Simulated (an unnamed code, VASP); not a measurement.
**Al3Ga5As8 in two plane-wave programs**

Wanted: the spread between two codes on one cell, functional and k mesh. The cell is taken from a series of runs on this material, whose earlier steps may have relaxed, scaled, displaced or heated it; both programs get it as it stands.

Main program and level: unnamed code; plane waves, with VASP 6.6.1 beside it; LDA.

The structure was built from a prototype and need not be the compound's stable phase.

### 1. The structure

It takes space group I-4m2 (No. 119, tetragonal). Conventional cell: a = 7.999 Å, b = 7.999 Å, c = 11.312 Å, α = 90.00°, β = 90.00°, γ = 90.00°. Ga has 4 As at 2.45 Å nearest. Nearest to Ga lie 4 As at 2.45 Å. Nearest to Al lie 4 As at 2.45 Å. As has 3 Ga at 2.45 Å and 1 Al at 2.45 Å nearest. Nearest to As lie 2 Ga at 2.45 Å and 2 Al at 2.45 Å. It derives from AlAs. As first built, before any earlier steps moved the atoms or strained the cell (in the runner's words): kind substitutional alloy; site Al; solute Ga; x 0.625; order random; lattice linear between the end members' cells; series ['alloy AlAs GaAs', 0.625, 'fraction of GaAs']. Farther neighbours are not listed.

Structure file:

```
Ga Al As
1.0
     0.00000    5.65600    5.65600
     5.65600    0.00000    5.65600
     5.65600    5.65600    0.00000
Ga Al As
5 3 8
Direct
  0.99985 0.00015 0.99985
  0.99985 0.00015 0.50015
  0.00000 0.50000 0.00000
  0.50015 0.49985 0.99985
  0.50015 0.49985 0.50015
  0.99960 0.49960 0.50040
  0.50040 0.00040 0.99960
  0.50000 0.00000 0.50000
  0.12488 0.12502 0.12505
  0.12498 0.12477 0.62513
  0.12505 0.62505 0.12488
  0.12505 0.62505 0.62502
  0.62513 0.12513 0.12498
  0.62513 0.12513 0.62477
  0.62502 0.62488 0.12505
  0.62477 0.62498 0.62513
```

### 2. VASP: single point, LDA

A single point takes one fixed geometry, so differences don't come from the geometry; what else differs is listed under the comparison.

Lines of VASP's logs that name or quote its potential files are left out.

INCAR

```
SYSTEM = Al3Ga5As8
PREC = Accurate
ENCUT = 500
EDIFF = 1E-06
NELM = 120
ISMEAR = -1
SIGMA = 0.02
LREAL = .FALSE.
ALGO = Normal
GGA = PW92
NBANDS = 73
LORBIT = 11
LWAVE = .FALSE.
LCHARG = .FALSE.
ISIF = 2
LASPH = .TRUE.
GGA_COMPAT = .FALSE.
EFERMI = MIDGAP
KPAR = 4
```

POSCAR

```
Al3Ga5As8
1.0
    0.0000000000      5.6560000000      5.6560000000
    5.6560000000      0.0000000000      5.6560000000
    5.6560000000      5.6560000000      0.0000000000
Ga Al As
5 3 8
Direct
    0.9998472118      0.0001527882      0.9998472118
    0.9998472118      0.0001527882      0.5001527882
    0.0000000000      0.5000000000      0.0000000000
    0.5001527882      0.4998472118      0.9998472118
    0.5001527882      0.4998472118      0.5001527882
    0.9996048672      0.4996048672      0.5003951328
    0.5003951328      0.0003951328      0.9996048672
    0.5000000000      0.0000000000      0.5000000000
    0.1248808839      0.1250170674      0.1250510244
    0.1249765109      0.1247679643      0.6251277624
    0.1250510244      0.6250510244      0.1248808839
    0.1250510244      0.6250510244      0.6250170674
    0.6251277624      0.1251277624      0.1249765109
    0.6251277624      0.1251277624      0.6247679643
    0.6250170674      0.6248808839      0.1250510244
    0.6247679643      0.6249765109      0.6251277624
```

KPOINTS

```
Automatic mesh
0
Gamma
4 4 4
0 0 0
```

PAW data sets: Ga_d, Al and As (LDA family, release 64).

Command:

```console
$ mpirun -np 4 vasp_std
```

Numbers of over 12 decimals in the logs are rounded to 6 here.

The program printed:

```text
[banner, memory and clock lines left out]
running    4 mpi-ranks, on    1 nodes
 distrk:  each k-point on    1 cores,    4 groups
 distr:  one band on    1 cores,    1 groups

 POSCAR found type information on POSCAR GaAlAs
 POSCAR found :  3 types and      16 ions
|                                                                             |
|               ----> ADVICE to this user running VASP <----                  |
|                                                                             |
|     You enforced a specific xc type in the INCAR file but a different       |
|     [... a line on the potential file left out ...]
|     I HOPE YOU KNOW WHAT YOU ARE DOING!                                     |
|                                                                             |

 LDA part: xc-table for (Slater(with rela. corr.)+PW92), standard interpolation
 POSCAR, INCAR and KPOINTS ok, starting setup
 FFT: planning ... GRIDC
 FFT: planning ... GRID_SOFT
 FFT: planning ... GRID
 WAVECAR not read
 entering main loop
       N       E                     dE             d eps       ncg     rms          rms(c)
DAV:   1     0.101379867932E+04    0.10138E+04   -0.46229E+04  2130   0.185E+03
DAV:   2     0.116397829142E+03   -0.89740E+03   -0.85081E+03  2098   0.546E+02
DAV:   3    -0.660177165984E+02   -0.18242E+03   -0.17339E+03  2228   0.171E+02
DAV:   4    -0.811133787912E+02   -0.15096E+02   -0.14916E+02  2401   0.493E+01
DAV:   5    -0.816760899198E+02   -0.56271E+00   -0.56127E+00  2426   0.100E+01    0.912E+00
DAV:   6    -0.799712471153E+02    0.17048E+01   -0.24776E+00  2771   0.120E+01    0.503E+00
DAV:   7    -0.796095497848E+02    0.36170E+00   -0.15511E+00  2279   0.371E+00    0.137E+00
DAV:   8    -0.795910767696E+02    0.18473E-01   -0.19061E-01  2387   0.354E+00    0.405E-01
DAV:   9    -0.795903559942E+02    0.72078E-03   -0.19249E-02  2702   0.146E+00    0.147E-01
DAV:  10    -0.795906658328E+02   -0.30984E-03   -0.40039E-03  2546   0.520E-01    0.940E-02
DAV:  11    -0.795907720732E+02   -0.10624E-03   -0.67431E-04  2355   0.177E-01    0.252E-02
DAV:  12    -0.795907766471E+02   -0.45739E-05   -0.10442E-04  2460   0.170E-01    0.936E-03
DAV:  13    -0.795907795662E+02   -0.29191E-05   -0.32184E-05  2689   0.331E-02    0.474E-03
DAV:  14    -0.795907799179E+02   -0.35173E-06   -0.21047E-06  1644   0.930E-03
   1 F= -.79590780E+02 E0= -.79590780E+02  d E =-.196539E-09
```

Parts of OUTCAR (step 2):

```text
ion  position               nearest neighbor table
   1  1.000  0.000  1.000-  10 2.45  13 2.45  11 2.45   9 2.45
   2  1.000  0.000  0.500-  10 2.45  14 2.45   9 2.45  12 2.45
   3  0.000  0.500  0.000-   9 2.45  15 2.45  12 2.45  11 2.45
   4  0.500  0.500  1.000-  13 2.45  16 2.45  11 2.45  15 2.45
   5  0.500  0.500  0.500-  16 2.45  14 2.45  15 2.45  12 2.45
   6  1.000  0.500  0.500-  10 2.45  16 2.45  11 2.45  12 2.45
   7  0.500  0.000  1.000-  13 2.45  14 2.45   9 2.45  15 2.45
   8  0.500  0.000  0.500-  14 2.45  13 2.45  10 2.45  16 2.45
   9  0.125  0.125  0.125-   3 2.45   2 2.45   1 2.45   7 2.45
  10  0.125  0.125  0.625-   2 2.45   1 2.45   6 2.45   8 2.45
  11  0.125  0.625  0.125-   3 2.45   1 2.45   4 2.45   6 2.45
  12  0.125  0.625  0.625-   3 2.45   2 2.45   5 2.45   6 2.45
  13  0.625  0.125  0.125-   1 2.45   4 2.45   7 2.45   8 2.45
  14  0.625  0.125  0.625-   2 2.45   5 2.45   7 2.45   8 2.45
  15  0.625  0.625  0.125-   3 2.45   5 2.45   4 2.45   7 2.45
  16  0.625  0.625  0.625-   5 2.45   4 2.45   6 2.45   8 2.45

  LATTYP: Found a face centered cubic cell.
 ALAT       =    11.3120000000

 Subroutine GETGRP returns: Found  8 space group operations
 (whereof  2 operations were pure point group operations)

The static configuration has the point symmetry C_2 .
 The point group associated with its full space group is D_2d.

 Found     13 irreducible k-points:

   k-points           NKPTS =     13   k-points in BZ     NKDIM =     13   number of bands    NBANDS=     73

   dimension x,y,z NGX =    60 NGY =   60 NGZ =   60
   dimension x,y,z NGXF=   120 NGYF=  120 NGZF=  120

   ENCUT  =  500.0 eV  36.75 Ry    6.06 a.u.  14.58 14.58 14.58*2*pi/ulx,y,z

   NELECT =     114.0000    total number of electrons

 k-points in reciprocal lattice and weights: Automatic mesh
   0.00000000  0.00000000  0.00000000       0.016
   0.25000000  0.00000000  0.00000000       0.125
   0.50000000  0.00000000  0.00000000       0.062
   0.25000000  0.25000000  0.00000000       0.031
   0.00000000  0.25000000  0.25000000       0.062
   0.50000000  0.25000000  0.00000000       0.125
   0.00000000  0.50000000  0.25000000       0.250
  -0.25000000  0.25000000  0.00000000       0.062
   0.00000000 -0.25000000  0.25000000       0.125
   0.50000000  0.50000000  0.00000000       0.016
   0.00000000  0.50000000  0.50000000       0.031
  -0.25000000  0.50000000  0.25000000       0.062
   0.25000000 -0.25000000  0.50000000       0.031

 average (electrostatic) potential at core
       1 -67.3977       2 -67.3977       3 -67.3843       4 -67.3977       5 -67.3977
       6 -74.5869       7 -74.5869       8 -74.6005       9 -53.5399      10 -53.4494
      11 -53.5399      12 -53.5399      13 -53.4494      14 -53.4494      15 -53.5399
      16 -53.4494

 E-fermi :   4.1899

 k-point     1 :       0.0000    0.0000    0.0000
  band No.  band energies     occupation
    ...
     53       2.8063      2.00000
     54       2.8081      2.00000
     55       3.7743      2.00000
     56       3.7958      2.00000
     57       3.7958      2.00000
     58       4.5600      0.00000
     59       4.7437      0.00000
     60       4.7437      0.00000
     61       5.0713      0.00000
     62       5.1487      0.00000
    ...

 k-point     2 :       0.2500    0.0000    0.0000
  band No.  band energies     occupation
    ...
     53       2.5046      2.00000
     54       2.8848      2.00000
     55       2.8896      2.00000
     56       3.5838      2.00000
     57       3.5920      2.00000
     58       5.0991      0.00000
     59       5.3436      0.00000
     60       5.3862      0.00000
     61       5.5006      0.00000
     62       5.7502      0.00000
    ...

 k-point     3 :       0.5000    0.0000    0.0000
  band No.  band energies     occupation
    ...
     53       1.9399      2.00000
     54       3.1567      2.00000
     55       3.1636      2.00000
     56       3.2274      2.00000
     57       3.2307      2.00000
     58       5.4056      0.00000
     59       5.5248      0.00000
     60       5.7993      0.00000
     61       5.9147      0.00000
     62       5.9246      0.00000
    ...

  Total       -3.0494747     -3.0494747     -3.1041037      0.0000000      0.0000000      0.0000000
  in kB      -13.5013571    -13.5013571    -13.7432232      0.0000000      0.0000000      0.0000000
  external PRESSURE =     -13.5819792 kB  Pullay stress =       0.0000000 kB

  energy-cutoff  :      500.00
  volume of cell :      361.87
      direct lattice vectors                 reciprocal lattice vectors
     0.000000000  5.656000000  5.656000000    -0.088401697  0.088401697  0.088401697
     5.656000000  0.000000000  5.656000000     0.088401697 -0.088401697  0.088401697
     5.656000000  5.656000000  0.000000000     0.088401697  0.088401697 -0.088401697

 POSITION                                       TOTAL-FORCE (eV/Angst)
 -----------------------------------------------------------------------------------
      5.65600     11.31027      5.65600        -0.000000      0.003486      0.000000
      2.82973      8.48400      5.65600        -0.003486     -0.000000      0.000000
      2.82800      0.00000      2.82800         0.000000      0.000000      0.000000
      8.48227      8.48400      5.65600         0.003486     -0.000000      0.000000
      5.65600      5.65773      5.65600        -0.000000     -0.003486      0.000000
      5.65600      8.48400      8.47953         0.000000      0.000000      0.000350
      5.65600      8.48400      2.83247         0.000000      0.000000     -0.000350
      2.82800      5.65600      2.82800        -0.000000     -0.000000      0.000000
      1.41439      1.41361      1.41342         0.002099     -0.002099      0.001574
      4.24141      4.24259      1.41255         0.002571     -0.002571     -0.002138
      4.24161      1.41361      4.24258        -0.002099     -0.002099     -0.001574
      7.07039      4.24239      4.24258         0.002099      0.002099     -0.001574
      1.41459      4.24259      4.24345        -0.002571     -0.002571      0.002138
      4.24141      7.06941      4.24345         0.002571      0.002571      0.002138
      4.24161      4.24239      7.06942        -0.002099      0.002099      0.001574
      7.07059      7.06941      7.06855        -0.002571      0.002571     -0.002138
 -----------------------------------------------------------------------------------
    total drift:                               -0.000002     -0.000002     -0.000001

  FREE ENERGIE OF THE ION-ELECTRON SYSTEM (eV)
  ---------------------------------------------------
  free  energy   TOTEN  =       -79.5907799179 eV

  energy  without entropy=      -79.5907799177  energy(sigma->0) =      -79.59077992

 total charge
# of ion       s       p       d       tot
------------------------------------------
    1        0.891   0.801   9.994  11.686
    2        0.891   0.801   9.994  11.686
    3        0.892   0.802   9.994  11.688
    4        0.891   0.801   9.994  11.686
    5        0.891   0.801   9.994  11.686
    6        0.415   0.378   0.000   0.793
    7        0.415   0.378   0.000   0.793
    8        0.414   0.378   0.000   0.792
    9        1.214   1.617   0.029   2.860
   10        1.210   1.644   0.028   2.881
   11        1.214   1.617   0.029   2.860
   12        1.214   1.617   0.029   2.860
   13        1.210   1.644   0.028   2.881
   14        1.210   1.644   0.028   2.881
   15        1.214   1.617   0.029   2.860
   16        1.210   1.644   0.028   2.881
--------------------------------------------------
tot         15.391  18.186  50.198  83.776

[... 3 further parts left out ...]
```

The run ends at a pressure of -1.36 GPa, with forces up to 0.0042 eV/Å.

[end of part 1 of 2]

[Lines on the potential files, build, host, timing and source positions are cut from VASP's logs without a mark.]

[Logs are printed without paths, hosts, clocks, repeated set-up lines and the standing remarks that a program may print on its own settings, such as how far it seeks lower states.]

[Hosts, paths, dates, database ids (printed as entryN), source tags and the programs' standing remarks are cut or masked in the printed files.]

[VASP runs that did not converge can be left out without a line of their own.]
